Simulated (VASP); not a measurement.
# TiSb (F-43m) in VASP: a series of runs, part 2 of 3

VASP 6.6.1. Earlier steps stand in the parts before.

## (3) Single point, PBE

This run uses another cell than the first one, of 23.60 Å³/atom, 1.120 times its volume.

Contents of INCAR:

```
PREC = Accurate
ENCUT = 500
EDIFF = 1E-6
ISMEAR = 0
SIGMA = 0.05
LREAL = False
LASPH = True
NELM = 120
ALGO = Normal
ISIF = 2
LWAVE = False
LCHARG = False
GGA = PE
NBANDS = 16
GGA_COMPAT = False
```

Contents of KPOINTS:

```
Automatic mesh
0
Gamma
  10 10 10
```

Contents of POSCAR:

```
TiSb
1.0
    0.0000000000      2.8683194603      2.8683194603
    2.8683194603      0.0000000000      2.8683194603
    2.8683194603      2.8683194603      0.0000000000
Ti Sb
1 1
Direct
    0.0000000000      0.0000000000      0.0000000000
    0.2500000000      0.2500000000      0.2500000000
```

Potentials or basis: VASP PAW PBE potentials, release 64 (Ti_sv, Sb).

Command:

```sh
$ cat potpaw_PBE.64/Ti_sv/POTCAR potpaw_PBE.64/Sb/POTCAR > POTCAR
$ mpirun -np 1 vasp_std > vasp.out
```

OUTCAR:

```text
PREC = Accurate
   ENCUT = 500
   EDIFF = 1E-6
   ISMEAR = 0
   LREAL = False
   LASPH = True
   NELM = 120
   ISIF = 2
   GGA = PE

 ion  position               nearest neighbor table
   1  0.000  0.000  0.000-   2 2.48   2 2.48   2 2.48   2 2.48
   2  0.250  0.250  0.250-   1 2.48   1 2.48   1 2.48   1 2.48

  LATTYP: Found a face centered cubic cell.
 ALAT       =     5.7366389206

  Lattice vectors:

 A1 = (   0.0000000000,   2.8683194603,   2.8683194603)
 A2 = (   2.8683194603,   0.0000000000,   2.8683194603)
 A3 = (   2.8683194603,   2.8683194603,   0.0000000000)

Analysis of symmetry for initial positions (statically):
=====================================================================
 Subroutine PRICEL returns:
 Original cell was already a primitive cell.

 Routine SETGRP: Setting up the symmetry group for a
 face centered cubic supercell.

 Subroutine GETGRP returns: Found 24 space group operations
 (whereof 24 operations were pure point group operations)
 out of a pool of 48 trial point group operations.

The static configuration has the point symmetry T_d .

Analysis of symmetry for dynamics (positions and initial velocities):
=====================================================================
 Subroutine PRICEL returns:
 Original cell was already a primitive cell.

 Routine SETGRP: Setting up the symmetry group for a
 face centered cubic supercell.

 Subroutine GETGRP returns: Found 24 space group operations
 (whereof 24 operations were pure point group operations)
 out of a pool of 48 trial point group operations.

The dynamic configuration has the point symmetry T_d .

 Subroutine INISYM returns: Found 24 space group operations
 (whereof 24 operations are pure point group operations),
 and found     1 'primitive' translations

----------------------------------------------------------------------------------------

                                     Primitive cell

  volume of cell :      47.1968

  direct lattice vectors                    reciprocal lattice vectors
     0.000000000  2.868319460  2.868319460    -0.174318101  0.174318101  0.174318101
     2.868319460  0.000000000  2.868319460     0.174318101 -0.174318101  0.174318101
     2.868319460  2.868319460  0.000000000     0.174318101  0.174318101 -0.174318101

  length of vectors
     4.056416282  4.056416282  4.056416282     0.301927807  0.301927807  0.301927807

  position of ions in fractional coordinates (direct lattice)
     0.000000000  0.000000000  0.000000000
     0.250000000  0.250000000  0.250000000

  ion indices of the primitive-cell ions
   primitive index   ion index
                 1           1
                 2           2

----------------------------------------------------------------------------------------

 KPOINTS: Automatic mesh

Automatic generation of k-mesh.
 Grid dimensions read from file:
 generate k-points for:   10   10   10

 Generating k-lattice:

  Cartesian coordinates                     Fractional coordinates (reciprocal lattice)
    -0.017431810  0.017431810  0.017431810     0.100000000  0.000000000  0.000000000
     0.017431810 -0.017431810  0.017431810     0.000000000  0.100000000  0.000000000
     0.017431810  0.017431810 -0.017431810     0.000000000  0.000000000  0.100000000

  Length of vectors
     0.030192781  0.030192781  0.030192781

  Shift w.r.t. Gamma in fractional coordinates (k-lattice)
     0.000000000  0.000000000  0.000000000

 Subroutine IBZKPT returns following result:
 ===========================================

 Found     47 irreducible k-points:

 Following reciprocal coordinates:
            Coordinates               Weight
  0.000000  0.000000  0.000000      1.000000
  0.100000  0.000000  0.000000      8.000000
  0.200000  0.000000  0.000000      8.000000
  0.300000  0.000000  0.000000      8.000000
  0.400000  0.000000  0.000000      8.000000
  0.500000  0.000000  0.000000      4.000000
[... 16 lines left out ...]
  0.300000  0.300000  0.000000      6.000000
  0.400000  0.300000  0.000000     24.000000
 [... further k-points ...]
   k-points           NKPTS =     47   k-points in BZ     NKDIM =     47   number of bands    NBANDS=     16
   number of dos      NEDOS =    301   number of ions     NIONS =      2
   total plane-waves  NPLWV =  27000
   dimension x,y,z NGX =    30 NGY =   30 NGZ =   30
   dimension x,y,z NGXF=    60 NGYF=   60 NGZF=   60
   ions per type =               1   1
   NGX,Y,Z   is equivalent  to a cutoff of  12.30, 12.30, 12.30 a.u.
   NGXF,Y,Z  is equivalent  to a cutoff of  24.59, 24.59, 24.59 a.u.
 SYSTEM =  unknown system
   PREC   = accura    normal or accurate (medium, high low for compatibility)
   ISTART =      0    job   : 0-new  1-cont  2-samecut
   ICHARG =      2    charge: 1-file 2-atom 10-const
   ISPIN  =      1    spin polarized calculation?
   LNONCOLLINEAR =      F non collinear calculations
   LSORBIT =      F    spin-orbit coupling
   LASPH  =      T    aspherical Exc in radial PAW
   ENCUT  =  500.0 eV  36.75 Ry    6.06 a.u.   7.40  7.40  7.40*2*pi/ulx,y,z
   NELM   =    120;   NELMIN=  2; NELMDL= -5     # of ELM steps
   EDIFF  = 0.1E-05   stopping-criterion for ELM
   LREAL  =      F    real-space projection
   EDIFFG = 0.1E-04   stopping-criterion for IOM
   NSW    =      0    number of steps for IOM
   IBRION =     -1    ionic relax: 0-MD 1-quasi-New 2-CG
   NFREE  =      0    steps in history (QN), initial steepest desc. (CG)
   ISIF   =      2    stress and relaxation
   ISYM   =      2    0-nonsym 1-usesym 2-fastsym
   POTIM  = 0.5000    time-step for ionic-motion
   TEBEG  =    0.0;   TEEND  =   0.0 temperature during run
   PSTRESS=    0.0 pullay stress
   NELECT =      17.0000    total number of electrons
   NUPDOWN=      -1.0000    fix difference up-down
   EMIN   =  10.00;   EMAX   =-10.00  energy-range for DOS
   EFERMI =   0.00;   METHOD = LEGACY
   ISMEAR =     0;   SIGMA  =   0.05  broadening in eV -4-tet -1-fermi 0-gaus
   EFERMI_NEDOS =   21; number of points for ismear=-14 and -15
   IALGO  =     38    algorithm
   IMIX   =      4    mixing-type and parameters
     AMIX     =   0.40;   BMIX     =  1.00
     AMIX_MAG =   1.60;   BMIX_MAG =  1.00
  volume/ion in A,a.u.               =      23.60       159.25
  Fermi-wavevector in a.u.,A,eV,Ry     =   1.164806  2.201164 18.460019  1.356773
  Thomas-Fermi vector in A             =   2.301340
   LORBIT       =      0    0 simple, 1 ext, 2 COOP (PROOUT), +10 PAW based schemes
   GGA     = PE    functional components
   LHFCALC =     F    Hartree Fock is set to
   AEXX    =    0.0000 exact exchange contribution
   IVDW    =     0    specifies the selected vdW correction
   LEPSILON=     F    determine dielectric tensor
   LRPA    =     F    only Hartree local field effects (RPA)
 non-spin polarized calculation
 Gauss-broadening in eV      SIGMA  =   0.05
  energy-cutoff  :      500.00
  volume of cell :       47.20
 maximum number of plane-waves:      1243
 NGX is ok and might be reduce to    30
   NGX = 15   NGY = 15   NGZ = 15

 number of electron      16.9999993 magnetization

 Free energy of the ion-electron system (eV)
  ---------------------------------------------------
  ext. energy  EPLUGINS =         0.00000000
  ---------------------------------------------------
  free energy    TOTEN  =       -10.61849205 eV

  energy without entropy =      -10.61662890  energy(sigma->0) =      -10.61756047

 E-fermi :   7.4090     XC(G=0): -10.1078

 val. band max:        7.3807407169   @ k =  -0.3000   0.3000   0.1000
 cond. band min:       7.4694811687   @ k =   0.3000   0.2000   0.1000
 fundamental gap:      0.0887404518
 Fermi energy:         7.4089929976

 k-point     1 :       0.0000    0.0000    0.0000
  band No.  band energies     occupation
      1     -49.7863      2.00000
      2     -26.1014      2.00000
      3     -26.1014      2.00000
      4     -26.1014      2.00000
      5      -3.4775      2.00000
      6       5.1265      2.00000
[... 8 lines left out ...]
     15      14.6156      0.00000
     16      14.6156      0.00000

 k-point     2 :       0.1000    0.0000    0.0000
  band No.  band energies     occupation
      1     -49.7859      2.00000
      2     -26.1058      2.00000
      3     -26.1021      2.00000
      4     -26.1021      2.00000
      5      -3.3686      2.00000
      6       4.9159      2.00000
[... 8 lines left out ...]
     15      14.9078      0.00000
     16      14.9124      0.00000
[... 387 lines left out ...]
      5      -2.3327      2.00000
      6       3.6629      2.00000
[... 8 lines left out ...]
     15      13.9760      0.00000
     16      18.1114      0.00000

 k-point    24 :       0.4000    0.3000    0.0000
  band No.  band energies     occupation
      1     -49.7820      2.00000
      2     -26.1390      2.00000
      3     -26.1156      2.00000
      4     -26.1146      2.00000
      5      -1.9973      2.00000
      6       3.4072      2.00000
[... 8 lines left out ...]
     15      14.0801      0.00000
     16      18.1879      0.00000

 [... further k-points ...]
[... 5 lines left out ...]
  --------------------------------------------------------------------------------------
  -------------------------------------------------------------------------------------
  Total        6.9836588      6.9836588      6.9836588      0.0000000      0.0000000      0.0000000
  in kB      237.0724258    237.0724258    237.0724258      0.0000000      0.0000000      0.0000000
  external PRESSURE =     237.0724258 kB  Pullay stress =       0.0000000 kB

 VOLUME and BASIS-vectors are now :
 -----------------------------------------------------------------------------
  energy-cutoff  :      500.00
  volume of cell :       47.20
      direct lattice vectors                 reciprocal lattice vectors
     0.000000000  2.868319460  2.868319460    -0.174318101  0.174318101  0.174318101
     2.868319460  0.000000000  2.868319460     0.174318101 -0.174318101  0.174318101
     2.868319460  2.868319460  0.000000000     0.174318101  0.174318101 -0.174318101

 POSITION                                       TOTAL-FORCE (eV/Angst)
 -----------------------------------------------------------------------------------
      0.00000      0.00000      0.00000        -0.000000     -0.000000     -0.000000
      1.43416      1.43416      1.43416         0.000000      0.000000      0.000000
 -----------------------------------------------------------------------------------
    total drift:                                0.000000      0.000000      0.000000

  FREE ENERGIE OF THE ION-ELECTRON SYSTEM (eV)
  ---------------------------------------------------
  free  energy   TOTEN  =       -10.6184920465 eV

  energy  without entropy=      -10.6166288967  energy(sigma->0) =      -10.61756047
```

OSZICAR:

```text
N       E                     dE             d eps       ncg     rms          rms(c)
DAV:   1     0.121803304792E+03    0.12180E+03   -0.75138E+03  1504   0.983E+02
DAV:   2    -0.398192183745E+01   -0.12579E+03   -0.12061E+03  1640   0.277E+02
DAV:   3    -0.119166036208E+02   -0.79347E+01   -0.78015E+01  2408   0.686E+01
DAV:   4    -0.121206115780E+02   -0.20401E+00   -0.20383E+00  1792   0.997E+00
DAV:   5    -0.121277565626E+02   -0.71450E-02   -0.71448E-02  2360   0.174E+00    0.102E+01
DAV:   6    -0.108056916000E+02    0.13221E+01   -0.72719E+00  1800   0.294E+01    0.488E+00
DAV:   7    -0.106085221300E+02    0.19717E+00   -0.12212E+00  1544   0.131E+01    0.322E+00
DAV:   8    -0.106439866484E+02   -0.35465E-01   -0.16702E-01  2064   0.450E+00    0.118E+00
DAV:   9    -0.106181859925E+02    0.25801E-01   -0.68896E-02  1592   0.314E+00    0.110E-01
DAV:  10    -0.106184861523E+02   -0.30016E-03   -0.29875E-03  1872   0.443E-01    0.814E-02
DAV:  11    -0.106186119417E+02   -0.12579E-03   -0.80787E-04  2000   0.317E-01    0.110E-01
DAV:  12    -0.106184912704E+02    0.12067E-03   -0.26877E-04  1680   0.187E-01    0.194E-02
DAV:  13    -0.106184919800E+02   -0.70961E-06   -0.13289E-05  2064   0.256E-02    0.335E-03
DAV:  14    -0.106184920465E+02   -0.66556E-07   -0.39909E-07  1184   0.574E-03
   1 F= -.10618492E+02 E0= -.10617560E+02  d E =-.186315E-02
```

stdout:

```text
POSCAR found type information on POSCAR TiSb
 POSCAR found :  2 types and       2 ions
 scaLAPACK will be used
 LDA part: xc-table for (Slater+PW92), standard interpolation
 POSCAR, INCAR and KPOINTS ok, starting setup
 FFT: planning ... GRIDC
 FFT: planning ... GRID_SOFT
 FFT: planning ... GRID
 WAVECAR not read
 entering main loop
```

Run time: 58 s. Hardware: 1 thread of AMD EPYC 7R13, shared host; peak memory 0.16 GiB.

Results:

| Quantity | Value |
| --- | --- |
| Free energy | -10.6185 eV |
| Pressure | 23.7 GPa |

Caveat: spin-orbit coupling is left out, which moves the levels of the heavy elements.

## (4) Single point, PBE

This run uses another cell than the first one, of 26.43 Å³/atom, 1.254 times its volume.

Contents of INCAR:

```
SYSTEM = TiSb
PREC = Accurate
ENCUT = 500
EDIFF = 1E-6
ISMEAR = 0
SIGMA = 0.05
LREAL = .False.
LASPH = .True.
NELM = 120
ALGO = Normal
ISIF = 2
LWAVE = .False.
LCHARG = .False.
GGA = PE
NBANDS = 16
GGA_COMPAT = .False.
```

Contents of KPOINTS:

```
Automatic mesh
0
Gamma
  10 10 10
  0 0 0
```

Contents of POSCAR:

```
TiSb
1.0
    0.0000000000      2.9787463760      2.9787463760
    2.9787463760      0.0000000000      2.9787463760
    2.9787463760      2.9787463760      0.0000000000
Ti Sb
1 1
Direct
    0.0000000000      0.0000000000      0.0000000000
    0.2500000000      0.2500000000      0.2500000000
```

Potentials or basis: VASP PAW PBE potentials, release 64 (Ti_sv, Sb).

Command:

```sh
$ cat potpaw_PBE.64/Ti_sv/POTCAR potpaw_PBE.64/Sb/POTCAR > POTCAR
$ mpirun -np 1 vasp_std > vasp.out
```

OUTCAR:

```text
SYSTEM = TiSb
   PREC = Accurate
   ENCUT = 500
   EDIFF = 1E-6
   ISMEAR = 0
   LREAL = .False.
   LASPH = .True.
   NELM = 120
   ISIF = 2
   GGA = PE

 ion  position               nearest neighbor table
   1  0.000  0.000  0.000-   2 2.58   2 2.58   2 2.58   2 2.58
   2  0.250  0.250  0.250-   1 2.58   1 2.58   1 2.58   1 2.58

  LATTYP: Found a face centered cubic cell.
 ALAT       =     5.9574927520

  Lattice vectors:

 A1 = (   0.0000000000,   2.9787463760,   2.9787463760)
 A2 = (   2.9787463760,   0.0000000000,   2.9787463760)
 A3 = (   2.9787463760,   2.9787463760,   0.0000000000)
[... 624 lines left out ...]
      4     -27.4403      2.00000
      5      -2.9365      2.00000
      6       2.5644      2.00000
[... 8 lines left out ...]
     15      12.4337      0.00000
     16      16.1027      0.00000

 [... further k-points ...]
[... 5 lines left out ...]
  --------------------------------------------------------------------------------------
  -------------------------------------------------------------------------------------
  Total        3.5625805      3.5625805      3.5625805      0.0000000      0.0000000      0.0000000
  in kB      107.9803409    107.9803409    107.9803409      0.0000000      0.0000000      0.0000000
  external PRESSURE =     107.9803409 kB  Pullay stress =       0.0000000 kB

 VOLUME and BASIS-vectors are now :
 -----------------------------------------------------------------------------
  energy-cutoff  :      500.00
  volume of cell :       52.86
      direct lattice vectors                 reciprocal lattice vectors
     0.000000000  2.978746376  2.978746376    -0.167855848  0.167855848  0.167855848
     2.978746376  0.000000000  2.978746376     0.167855848 -0.167855848  0.167855848
     2.978746376  2.978746376  0.000000000     0.167855848  0.167855848 -0.167855848

 POSITION                                       TOTAL-FORCE (eV/Angst)
 -----------------------------------------------------------------------------------
      0.00000      0.00000      0.00000        -0.000000     -0.000000     -0.000000
      1.48937      1.48937      1.48937         0.000000      0.000000      0.000000
 -----------------------------------------------------------------------------------
    total drift:                                0.000000      0.000000      0.000000

  FREE ENERGIE OF THE ION-ELECTRON SYSTEM (eV)
  ---------------------------------------------------
  free  energy   TOTEN  =       -11.2105962156 eV

  energy  without entropy=      -11.2085434093  energy(sigma->0) =      -11.20956981
```

Run time: 57 s. Hardware: 1 thread of AMD EPYC 7R13, shared host; peak memory 0.17 GiB.

What came out:

| Property | Result |
| --- | --- |
| Free energy | -11.2106 eV |
| Pressure | 10.8 GPa |

Levels at points of the mesh, in eV from the Fermi level:
| k point | band 5 | band 6 | band 7 | band 8 | band 9 | band 10 | band 11 | band 12 |
| --- | --- | --- | --- | --- | --- | --- | --- | --- |
| (0.00, 0.00, 0.00) | -10.44 | -2.14 | -2.14 | -2.14 | 0.39 | 0.39 | 3.98 | 4.95 |
| (0.50, 0.00, 0.00) | -9.24 | -4.11 | -1.90 | -1.90 | 0.53 | 0.53 | 0.61 | 2.90 |
| (0.50, 0.50, 0.00) | -8.81 | -4.11 | -1.52 | -1.52 | -0.61 | 0.69 | 0.75 | 1.07 |

Caveat: spin-orbit coupling is left out, which moves the levels of the heavy elements.

[end of part 2 of 3]
